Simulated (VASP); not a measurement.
```xyz
4
Lattice="3.2204 0.0000 0.0000 -1.6102 2.7889 0.0000 0.0000 0.0000 5.0727" Properties=species:S:1:pos:R:3 pbc="T T T"
Mg     0.0000     1.8593     2.5211
Zn     1.6102     0.9296     0.0166
O      0.0000     1.8593     4.4814
O      1.6102     0.9296     1.9697
```

Level of theory: LDA (Ceperley-Alder, Perdew-Zunger), VASP's LDA PAW potentials (set 64) (plane waves; VASP 6.6.1). Numerical set-up: 520 eV cut-off, 9×9×5 Γ-centred mesh, tetrahedra with Blöchl corrections, potentials Mg Zn O.

The cores are frozen, which limits the accuracy of field gradients.

Problem. Give the principal components of the electric field gradient (V/Å²) and the asymmetry η at each nucleus.

Solution. 
```tsv
atom	Vxx	Vyy	Vzz	η
Mg1	-3.3	-3.3	6.6	0.00
Zn2	-0.2	-0.2	0.4	-
O3	19.7	19.7	-39.5	0.00
O4	-17.9	-17.9	35.8	0.00
```

The structure comes from a computed database's MgZnO2 entry (P3m1); how it stands against other phases isn't given here. It was relaxed first, which changed the volume by -8 %.
